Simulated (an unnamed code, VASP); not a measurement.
# Cross-check of H24C176N (C(110) slab, H on the bottom face, stepped) between VASP and the unnamed code

Aim: how closely do two programs agree when they are given the same cell, functional and k mesh? Of the first pair: The structure shown is the start of the unnamed-code relaxation below; VASP solves that cell, so the two are compared at the walk's first step.

Method: plane waves, with VASP 6.6.1 beside it; PBE with D3(BJ), in the unnamed code.

## (1) The structure

The cell holds 201 atoms: 176 C, 1 N and 24 H. Cell: a = 10.089 Å, b = 10.701 Å, c = 19.718 Å, α = 90.0°, β = 90.0°, γ = 90.0°. It derives from C (diamond-structure). As first built, before any earlier steps moved the atoms or strained the cell (in the runner's words): diamond-structure C (a = 3.567 A), (110) slab of 8 atomic planes, 4 x 3 surface cells, H on the broken bonds of the bottom face; the top repeat layer removed from half of the cell (two steps); displaced by a Gaussian of 0.02 A. Vacuum lies along c. Nearest the centre at fractional (0.622, 0.482, 0.679): N177 at 0.00 Å, C147 at 1.44 Å, C146 at 1.55 Å, C117 at 1.56 Å, C114 at 2.37 Å, C145 at 2.40 Å, C143 at 2.45 Å, C116 at 2.48 Å.

## (2) the unnamed code: relaxation, PBE with D3(BJ)

The unnamed code runs on its default PAW (the set named soft_2) files.

The two programs are compared at the cell with which this relaxation starts, whose forces are those of its first step.

input.yaml

```yaml
crystal:
  lattice:
    - [10.089, 0.0, 0.0]
    - [0.0, 10.701, 0.0]
    - [0.0, 0.0, 19.71786]
  atoms:
    - { symbol: C, position: [0.87196, 0.17091, 0.29943] }
    - { symbol: C, position: [0.00066, 0.08152, 0.29845] }
    - { symbol: C, position: [0.99986, 0.00074, 0.3615] }
    - { symbol: C, position: [0.87519, 0.25202, 0.36223] }
    - { symbol: C, position: [0.87451, 0.16757, 0.42609] }
    - { symbol: C, position: [0.99934, 0.0848, 0.42528] }
    - { symbol: C, position: [0.99955, 0.0013, 0.48915] }
    - { symbol: C, position: [0.87454, 0.25068, 0.49062] }
    - { symbol: C, position: [0.87509, 0.16549, 0.55487] }
    - { symbol: C, position: [0.99985, 0.08506, 0.55298] }
    - { symbol: C, position: [0.00284, 0.0012, 0.61623] }
    - { symbol: C, position: [0.87887, 0.24839, 0.62213] }
    - { symbol: C, position: [0.8787, 0.14907, 0.679] }
    - { symbol: C, position: [0.01458, 0.07943, 0.68166] }
    - { symbol: C, position: [0.12383, 0.1692, 0.29813] }
    - { symbol: C, position: [0.25214, 0.08503, 0.29974] }
    - { symbol: C, position: [0.25022, 0.00113, 0.36155] }
    - { symbol: C, position: [0.1247, 0.25326, 0.36122] }
    - { symbol: C, position: [0.12447, 0.16862, 0.42465] }
    - { symbol: C, position: [0.24985, 0.08506, 0.4247] }
    - { symbol: C, position: [0.24989, 0.00196, 0.48777] }
    - { symbol: C, position: [0.12467, 0.25218, 0.48808] }
    - { symbol: C, position: [0.12536, 0.16945, 0.5513] }
    - { symbol: C, position: [0.25004, 0.08723, 0.55051] }
    - { symbol: C, position: [0.25042, 0.00814, 0.61333] }
    - { symbol: C, position: [0.12643, 0.25562, 0.61353] }
    - { symbol: C, position: [0.12307, 0.17922, 0.67952] }
    - { symbol: C, position: [0.25119, 0.1072, 0.6799] }
    - { symbol: C, position: [0.24945, 0.00758, 0.73015] }
    - { symbol: C, position: [0.12121, 0.28892, 0.72846] }
[... 116 lines left out ...]
    - { symbol: "N", position: [0.62148, 0.48227, 0.67902] }
[... 22 lines left out ...]
    - { symbol: C, position: [0.75006, 0.66667, 0.49053] }
    - { symbol: C, position: [0.6255, 0.91722, 0.49057] }
    - { symbol: C, position: [0.62502, 0.83214, 0.55484] }
    - { symbol: C, position: [0.74987, 0.74856, 0.55549] }
    - { symbol: C, position: [0.74969, 0.65718, 0.62322] }
    - { symbol: C, position: [0.62138, 0.91507, 0.62203] }
    - { symbol: C, position: [0.62168, 0.81589, 0.67892] }
    - { symbol: C, position: [0.74983, 0.7559, 0.67755] }
    - { symbol: H, position: [0.87351, 0.22262, 0.2541] }
    - { symbol: H, position: [0.00274, 0.02634, 0.2536] }
    - { symbol: H, position: [0.12151, 0.2256, 0.25277] }
    - { symbol: H, position: [0.25425, 0.02697, 0.2527] }
    - { symbol: H, position: [0.87621, 0.55895, 0.25271] }
    - { symbol: H, position: [0.9973, 0.36039, 0.25263] }
    - { symbol: H, position: [0.37429, 0.2256, 0.25217] }
    - { symbol: H, position: [0.50362, 0.0232, 0.25294] }
    - { symbol: H, position: [0.12158, 0.55817, 0.25246] }
    - { symbol: H, position: [0.25027, 0.35799, 0.25522] }
    - { symbol: H, position: [0.87624, 0.89166, 0.25358] }
    - { symbol: H, position: [0.00078, 0.69137, 0.25361] }
    - { symbol: H, position: [0.62397, 0.22529, 0.2525] }
    - { symbol: H, position: [0.74884, 0.02714, 0.2549] }
    - { symbol: H, position: [0.37699, 0.56202, 0.2537] }
    - { symbol: H, position: [0.49927, 0.3574, 0.25477] }
    - { symbol: H, position: [0.12735, 0.89309, 0.25089] }
    - { symbol: H, position: [0.25066, 0.69458, 0.25214] }
    - { symbol: H, position: [0.62267, 0.56018, 0.2534] }
    - { symbol: H, position: [0.74932, 0.35891, 0.25302] }
    - { symbol: H, position: [0.37588, 0.89258, 0.25126] }
    - { symbol: H, position: [0.50048, 0.69209, 0.25327] }
    - { symbol: H, position: [0.62699, 0.8922, 0.25336] }
    - { symbol: H, position: [0.74957, 0.6925, 0.25478] }
kpoints:
  mp_grid: { grid: [1, 1, 1] }
hamiltonian:
  xc: pbe
  dispersion: d3bj
scf:
  occupations: { method: fermi_dirac, width: 0.05 }
output:
  forces: true
  eigenvalues: true
relax:
  f_tol: 0.05
  max_steps: 90
  constraints:
    - { sites: [0, 1, 14, 15, 30, 31, 32, 44, 45, 46, 47, 59, 60, 61, 62, 75, 76, 78, 89, 90, 91, 92, 103, 104, 105, 118, 119, 120, 134, 135, 136, 148, 149, 163, 164, 165, 177, 178, 179, 180, 181, 182, 183, 184, 185, 186, 187, 188, 189, 190, 191, 192, 193, 194, 195, 196, 197, 198, 199, 200], fix: xyz }
```

Launch:

```console
> dft run input.yaml --threads 8 --pin off --max-ram 15872MiB --backend cpu --events-out ev --progress --plain --runs-dir out
```

Numbers of over 12 decimals in the logs are rounded to 6 here.

What it wrote:

```text
Engine: dft, aarch64-unknown-linux-gnu
Pseudopotentials: kind: paw
Pseudopotential: C, paw, valence charge 4, recommended cutoff 420 eV (normal), C.paw
Pseudopotential: N, paw, valence charge 5, recommended cutoff 420 eV (normal), N.paw
Pseudopotential: H, paw, valence charge 1, recommended cutoff 420 eV (normal), H.paw
Functional definition: PBE
  parameter kappa = 0.804
  parameter beta = 0.066725
  exchange = pbe_x(kappa = kappa, mu = beta*pi^2/3)
  correlation = pbe_c(beta = beta)
Crystal: 201 atoms, lattice volume = 2128.787 Å³
Basis set: ecut = 420 eV, 41567 PW (Γ), exchange–correlation on 144×144×270 points (8 copies of the dense FFT grid, shifted against one another)
Bands: 568, of which v1, the nominal top of the filled ones, is band 367 counted from 1 (366 counted from 0)
Symmetry: 1 space group operations
Space group: P1 (ITA 1), of the structure as read, at distance tolerance 1.3e-4 Å
k-points: 1
Non-local potential: C, projectors of the file, l = 0: 2, l = 1: 2, l = 2: 1
Non-local potential: N, projectors of the file, l = 0: 2, l = 1: 2, l = 2: 1
Non-local potential: H, projectors of the file, l = 0: 2, l = 1: 1
PAW form: soft (Blöchl's): semilocal exchange-correlation on the pseudo side does not see the compensation charge
PAW one-centre angular grid: C, 110 points (default); XC on 64 Gauss nodes
PAW one-centre angular grid: N, 110 points (default); XC on 64 Gauss nodes
PAW one-centre angular grid: H, 110 points (default); XC on 64 Gauss nodes
Initial density: superposition of atomic densities (neutral atoms: chi_scale 0, normalization atom), corrected by the library's trained network
Initial wavefunctions: pseudopotential atomic-orbital guess
Functional: x = pbe(κ = 0.804, μ = 0.219515), c = pbe(β = 0.066725)
SCF iter   1: F=—  HF=-44900.625085 eV  |F-HF|=—  |Δ(HF+E_count)|=         —  Δρ=1.27e-2  dr2=2.00e1  ethr=1.77e-3  ⟨swp⟩=8.0  Hψ=2975  notcnv=0  defer=165
preconditioner: auto → LDOS  [insulator: Δε(μ)=0.341 eV  Ē_g=15.984 eV  σ=0.050 eV  W_gap=0.71  n_scr=426 (ndim 8)  ℏωp=21.8 eV  f_vac=0.427  D(μ)=15.36/eV (n_scr^D=54)  ε∞_Penn≈2.9  β→1.0]
SCF iter   2: F=—  HF=-44900.690790 eV  |F-HF|=—  |Δ(HF+E_count)|=   6.57e-2  Δρ=1.88e-2  dr2=1.62e1  ethr=1.77e-3  ⟨swp⟩=3.0  Hψ=766  notcnv=0  defer=192
SCF iter   3: F=—  HF=-44899.487683 eV  |F-HF|=—  |Δ(HF+E_count)|=    1.20e0  Δρ=5.90e-3  dr2=2.20e0  ethr=1.77e-3  ⟨swp⟩=2.0  Hψ=673  notcnv=0  defer=188
SCF iter   4: F=—  HF=-44899.105616 eV  |F-HF|=—  |Δ(HF+E_count)|=   3.82e-1  Δρ=2.11e-3  dr2=3.12e-1  ethr=3.00e-4  ⟨swp⟩=2.0  Hψ=740  notcnv=0  defer=192
SCF iter   5: F=—  HF=-44899.071735 eV  |F-HF|=—  |Δ(HF+E_count)|=   3.39e-2  Δρ=1.27e-3  dr2=8.06e-2  ethr=4.25e-5  ⟨swp⟩=2.0  Hψ=661  notcnv=0  defer=192
SCF iter   6: F=—  HF=-44899.062478 eV  |F-HF|=—  |Δ(HF+E_count)|=   9.26e-3  Δρ=7.05e-4  dr2=1.70e-2  ethr=1.10e-5  ⟨swp⟩=2.0  Hψ=714  notcnv=0  defer=192
SCF iter   7: F=—  HF=-44899.066165 eV  |F-HF|=—  |Δ(HF+E_count)|=   3.69e-3  Δρ=4.15e-4  dr2=7.77e-3  ethr=2.32e-6  ⟨swp⟩=2.0  Hψ=994  notcnv=0  defer=192
SCF iter   8: F=—  HF=-44899.065656 eV  |F-HF|=—  |Δ(HF+E_count)|=   5.09e-4  Δρ=2.81e-4  dr2=3.17e-3  ethr=1.06e-6  ⟨swp⟩=2.0  Hψ=579  notcnv=0  defer=192
SCF iter   9: F=—  HF=-44899.065597 eV  |F-HF|=—  |Δ(HF+E_count)|=   5.90e-5  Δρ=1.91e-4  dr2=1.34e-3  ethr=4.32e-7  ⟨swp⟩=2.0  Hψ=588  notcnv=0  defer=192
SCF iter  10: F=—  HF=-44899.065580 eV  |F-HF|=—  |Δ(HF+E_count)|=   1.64e-5  Δρ=1.09e-4  dr2=4.41e-4  ethr=1.83e-7  ⟨swp⟩=2.0  Hψ=588  notcnv=0  defer=192
SCF iter  11: F=—  HF=-44899.065594 eV  |F-HF|=—  |Δ(HF+E_count)|=   1.33e-5  Δρ=6.00e-5  dr2=1.29e-4  ethr=6.01e-8  ⟨swp⟩=2.0  Hψ=657  notcnv=0  defer=192
SCF iter  12: F=-44899.065590 eV  HF=-44899.065606 eV  |F-HF|=1.62e-5  |Δ(HF+E_count)|=   1.24e-5  Δρ=3.37e-5  dr2=4.10e-5  ethr=8.53e-9  ⟨swp⟩=29.0  Hψ=5480  notcnv=0
SCF 1 converged in 12 iterations: F = -44899.065590 eV  dr2 = 4.10e-5
  greatest PAW one-centre occupation: 0.771 electrons in one spin orbital (limit 2), on the N atom at site 146 (counted from 0), in its partial waves of l = 0
relax step   1: F+E_penalty+E_count = -44899.06558992 eV  Δ(F+E_penalty+E_count) = +0.000e0 eV  max|allowed force component| = 1.504e0 eV/Å  Δτ_max = 0.0000 Å  (12 SCF iters, dr2 threshold 6.25e-5 eV, accepted)
Initial density: handed on by an earlier stage of this run
Initial wavefunctions: those handed on with the density
iter 1 solved again at ethr=1.19e-5 eV; its pass at ethr=3.10e-3 eV (dr2=8.71e-2 eV) is discarded
SCF iter   1: F=—  HF=-44899.252489 eV  |F-HF|=—  |Δ(HF+E_count)|=         —  Δρ=2.77e-3  dr2=8.69e-2  ethr=1.19e-5  ⟨swp⟩=2.0  Hψ=1613  notcnv=0  defer=192
preconditioner: auto → LDOS  [insulator: Δε(μ)=0.335 eV  Ē_g=15.958 eV  σ=0.050 eV  W_gap=0.56  n_scr=426 (ndim 8)  ℏωp=21.8 eV  f_vac=0.429  D(μ)=12.17/eV (n_scr^D=38)  ε∞_Penn≈2.9  β→1.0]
[...]
- { symbol: C, position: [0.877460, 0.815100, 0.678850] }
    - { symbol: C, position: [0.013065, 0.745865, 0.681410] }
    - { symbol: C, position: [0.6245, 0.166570, 0.296890] }
    - { symbol: C, position: [0.74995, 0.081840, 0.298820] }
    - { symbol: C, position: [0.74733, 0.00182, 0.362050] }
    - { symbol: C, position: [0.6245, 0.25176, 0.361570] }
    - { symbol: C, position: [0.624655, 0.167741, 0.425934] }
    - { symbol: C, position: [0.749132, 0.084666, 0.426246] }
    - { symbol: C, position: [0.749661, 0.00016904, 0.490787] }
    - { symbol: C, position: [0.625247, 0.250725, 0.490536] }
    - { symbol: C, position: [0.624914, 0.165855, 0.555017] }
    - { symbol: C, position: [0.749596, 0.081925, 0.555687] }
    - { symbol: C, position: [0.749278, 0.990228, 0.623500] }
    - { symbol: C, position: [0.621374, 0.249032, 0.622334] }
    - { symbol: C, position: [0.620575, 0.149407, 0.679086] }
    - { symbol: C, position: [0.748621, 0.089635, 0.677451] }
    - { symbol: C, position: [0.37227, 0.50115, 0.299010] }
    - { symbol: C, position: [0.498600, 0.416280, 0.299800] }
    - { symbol: C, position: [0.49842, 0.334380, 0.361020] }
    - { symbol: C, position: [0.375404, 0.584535, 0.361815] }
    - { symbol: C, position: [0.375690, 0.501405, 0.425313] }
    - { symbol: C, position: [0.500250, 0.417547, 0.425339] }
    - { symbol: C, position: [0.500448, 0.334405, 0.489145] }
    - { symbol: C, position: [0.375509, 0.585425, 0.488271] }
[...]
- { symbol: N, position: [0.625232, 0.492054, 0.679122] }
[...]
- { symbol: C, position: [0.750099, 0.666687, 0.490316] }
    - { symbol: C, position: [0.625374, 0.917289, 0.490648] }
    - { symbol: C, position: [0.624913, 0.832186, 0.554910] }
    - { symbol: C, position: [0.750004, 0.748531, 0.555311] }
    - { symbol: C, position: [0.750664, 0.656984, 0.622825] }
    - { symbol: C, position: [0.620712, 0.914591, 0.622322] }
    - { symbol: C, position: [0.621609, 0.814867, 0.679320] }
    - { symbol: C, position: [0.749345, 0.754936, 0.677497] }
    - { symbol: H, position: [0.87351, 0.222620, 0.254100] }
    - { symbol: H, position: [0.00274, 0.026340, 0.253600] }
    - { symbol: H, position: [0.12151, 0.225600, 0.25277] }
    - { symbol: H, position: [0.25425, 0.026970, 0.252700] }
    - { symbol: H, position: [0.87621, 0.55895, 0.252710] }
    - { symbol: H, position: [0.9973, 0.360390, 0.252630] }
    - { symbol: H, position: [0.37429, 0.225600, 0.252170] }
    - { symbol: H, position: [0.50362, 0.023200, 0.252940] }
    - { symbol: H, position: [0.121580, 0.558170, 0.252460] }
    - { symbol: H, position: [0.25027, 0.357990, 0.25522] }
    - { symbol: H, position: [0.876240, 0.89166, 0.25358] }
    - { symbol: H, position: [0.00078, 0.691370, 0.253610] }
    - { symbol: H, position: [0.62397, 0.225290, 0.252500] }
    - { symbol: H, position: [0.74884, 0.027140, 0.2549] }
    - { symbol: H, position: [0.376990, 0.562020, 0.2537] }
    - { symbol: H, position: [0.49927, 0.357400, 0.25477] }
    - { symbol: H, position: [0.12735, 0.893090, 0.250890] }
    - { symbol: H, position: [0.25066, 0.69458, 0.25214] }
    - { symbol: H, position: [0.622670, 0.56018, 0.2534] }
    - { symbol: H, position: [0.74932, 0.358910, 0.253020] }
    - { symbol: H, position: [0.37588, 0.892580, 0.251260] }
    - { symbol: H, position: [0.50048, 0.69209, 0.25327] }
    - { symbol: H, position: [0.62699, 0.892200, 0.253360] }
    - { symbol: H, position: [0.74957, 0.692500, 0.254780] }
```

Run time: 5.8 min. Hardware: 8 threads of Arm Neoverse V1, shared host; peak memory 3.2 GiB.

In the SCF lines HF is the Harris–Foulkes energy and dr2 the Hartree energy of the density residual, in eV; the loop may stop once dr2 is under the threshold and the program's other checks hold. Hψ counts applications of the Hamiltonian.

## (3) VASP: single point, PBE with D3(BJ), start cell, pair 1

The same cell, functional, mesh and smearing now go to VASP, with its own data sets.

Lines of VASP's logs that name or quote its potential files are left out.

INCAR

```
SYSTEM = H24C176N
PREC = Accurate
ENCUT = 520
EDIFF = 1E-06
NELM = 120
ISMEAR = -1
SIGMA = 0.05
LREAL = Auto
ALGO = Normal
GGA = PE
IVDW = 12
NBANDS = 507
LORBIT = 11
LWAVE = .FALSE.
LCHARG = .FALSE.
ISIF = 2
LASPH = .TRUE.
GGA_COMPAT = .FALSE.
```

POSCAR

```
H24C176N
1.0
   10.0890000000      0.0000000000      0.0000000000
    0.0000000000     10.7010000000      0.0000000000
    0.0000000000      0.0000000000     19.7178600000
C N H
176 1 24
Direct
    0.8719595599      0.1709092608      0.2994290455
    0.0006640896      0.0815157462      0.2984502375
[... 9 atom lines left out ...]
    0.8788680741      0.2483880011      0.6221314078
    0.8786995738      0.1490701804      0.6789986337
[... 25 atom lines left out ...]
    0.8749330955      0.4989066442      0.5548117291
[... 1 atom line left out ...]
    0.0025374170      0.3344640688      0.6166389253
    0.8783130142      0.5822913746      0.6218220436
    0.8774804242      0.4833193160      0.6785421947
    0.0115967886      0.4149331838      0.6809816075
[... 11 atom lines left out ...]
    0.3738229755      0.2553406224      0.6130989874
    0.3794330459      0.1796280721      0.6793485703
[... 1 atom line left out ...]
    0.3856179998      0.2932342772      0.7266407206
[... 10 atom lines left out ...]
    0.2499256616      0.3415288291      0.6134590671
[... 2 atom lines left out ...]
    0.2494697195      0.4406410616      0.6800991588
    0.2520963426      0.3407438557      0.7302516602
[... 13 atom lines left out ...]
    0.8779363663      0.8159985048      0.6789276321
[... 8 atom lines left out ...]
    0.6252453167      0.2507055415      0.4904690468
    0.6249776985      0.1654892066      0.5547610136
[... 2 atom lines left out ...]
    0.6215383090      0.2487617980      0.6217713281
    0.6225691347      0.1497523596      0.6786385541
    0.7505897512      0.0893000654      0.6774923851
[... 6 atom lines left out ...]
    0.5003766478      0.3343986543      0.4891707315
[... 1 atom line left out ...]
    0.3746357419      0.5026726474      0.5513580074
    0.5001982357      0.4183440800      0.5529504723
    0.4973634652      0.3345014485      0.6160810554
    0.3735057984      0.5887580600      0.6133779224
    0.3776191892      0.5129333707      0.6794601443
    0.4854594112      0.4123166059      0.6816814806
    0.3822876400      0.6251471825      0.7273304507
[... 14 atom lines left out ...]
    0.2495787491      0.6744603308      0.7301603724
[... 7 atom lines left out ...]
    0.7499553970      0.3331090552      0.4908088403
    0.6256814352      0.5837678722      0.4904994761
    0.6250371692      0.4987384357      0.5548320152
    0.7500644266      0.4150733576      0.5556282477
    0.7500941620      0.3238108588      0.6232725052
    0.6210427198      0.5816091954      0.6220502631
    0.7495093666      0.4226801234      0.6775177428
[... 6 atom lines left out ...]
    0.5006839132      0.6676105037      0.4893380925
[... 2 atom lines left out ...]
    0.5003270889      0.7515559294      0.5530620463
    0.4972247002      0.6677039529      0.6163904197
[... 2 atom lines left out ...]
    0.4861334126      0.7463975329      0.6815699067
[... 7 atom lines left out ...]
    0.7500644266      0.6666666667      0.4905299054
[... 2 atom lines left out ...]
    0.7498661909      0.7485562097      0.5554913160
    0.7496877788      0.6571815718      0.6232217898
[... 1 atom line left out ...]
    0.6216770740      0.8158863658      0.6789174890
    0.7498265438      0.7559013176      0.6775481721
    0.6214788383      0.4822726848      0.6790189199
[... 23 atom lines left out ...]
    0.7495688373      0.6924960284      0.2547791697
```

KPOINTS

```
Automatic mesh
0
Gamma
1 1 1
0 0 0
```

PAW data sets: C, N and H (PBE family, release 64).

Launch:

```console
> export OMP_NUM_THREADS=3
> mpirun -np 1 vasp_gam
```

What it wrote:

```text
[banner, memory and clock lines left out]
running    1 mpi-ranks, on    1 nodes
[...]
Offloading initialized ...    1 GPUs detected
[...]
LDA part: xc-table for (Slater+PW92), standard interpolation
 POSCAR, INCAR and KPOINTS ok, starting setup
[...]
entering main loop
       N       E                     dE             d eps       ncg     rms          rms(c)
DAV:   1     0.675551172327E+04    0.67555E+04   -0.40284E+05  1038   0.139E+03
DAV:   2    -0.956206088429E+03   -0.77117E+04   -0.73223E+04  1401   0.344E+02
DAV:   3    -0.169822567865E+04   -0.74202E+03   -0.73143E+03  1292   0.108E+02
DAV:   4    -0.172376702629E+04   -0.25541E+02   -0.25430E+02  1356   0.215E+01
[...]
DAV:  29    -0.165215981206E+04   -0.32154E-05   -0.33219E-07   844   0.912E-04    0.360E-04
DAV:  30    -0.165215981548E+04   -0.34190E-05   -0.28229E-07   836   0.562E-04    0.395E-04
DAV:  31    -0.165215981629E+04   -0.81232E-06   -0.53747E-08   844   0.316E-04
   1 F= -.16820156E+04 E0= -.16819694E+04  d E =-.923769E-01
```

Parts of OUTCAR (step 3):

```text
  FREE ENERGIE OF THE ION-ELECTRON SYSTEM (eV)
  ---------------------------------------------------
  free  energy   TOTEN  =     -1682.0155894801 eV

  energy  without entropy=    -1681.9232125307  energy(sigma->0) =    -1681.96940101
```

This run has no spin polarisation. Its electron count is odd, so without a moment it is a metal by construction.

## (4) Differences

Known differences besides the potentials themselves: the cutoff is 420 eV in the unnamed code and 520 eV in VASP (PREC = Accurate, projectors in real space). Total energies have different zeros and are not compared.

Forces on 10 of the 201 atoms, those with the largest forces and the largest differences (eV/Å; atoms numbered as in POSCAR):

```csv
atom,"unnamed code x, y, z","VASP x, y, z"
C1,"1.179, -3.838, 0.754","1.189, -3.848, 0.738"
C2,"-0.517, 3.251, 0.974","-0.529, 3.255, 0.968"
C59,"-0.068, -0.082, 0.208","-0.016, -0.077, 0.223"
C60,"-2.251, 1.323, 0.503","-2.271, 1.331, 0.503"
C75,"0.037, 0.068, -0.091","-0.014, 0.068, -0.070"
C76,"1.287, -1.064, -1.930","1.296, -1.066, -1.924"
C91,"-0.515, 3.389, 1.325","-0.509, 3.379, 1.317"
C149,"-0.837, 2.332, 0.686","-0.854, 2.327, 0.673"
C162,"0.044, 0.097, 0.004","0.089, 0.100, 0.031"
C164,"-0.755, 2.437, 1.551","-0.767, 2.438, 1.530"
```

The forces differ by 11 meV/Å r.m.s., which is 2.1 % of the r.m.s. force of 0.519 eV/Å (both taken over all components). Where the cell holds vacuum, a pressure given here is an average over it and none of the material.

## (5) the unnamed code: relaxation, PBE with D3(BJ)

This run makes the geometry at which the two programs are then compared.

The structure compared here is the end of the unnamed-code relaxation.

This is the run of step 2 again, met here at its other cell.

[end of part 1 of 2]

[Lines on the potential files, build, host, timing and source positions are cut from VASP's logs without a mark.]

[Logs are printed without paths, hosts, clocks, repeated set-up lines and the standing remarks that a program may print on its own settings, such as how far it seeks lower states.]

[Hosts, paths, dates, database ids (printed as entryN), source tags and the programs' standing remarks are cut or masked in the printed files.]

[VASP runs that did not converge can be left out without a line of their own.]
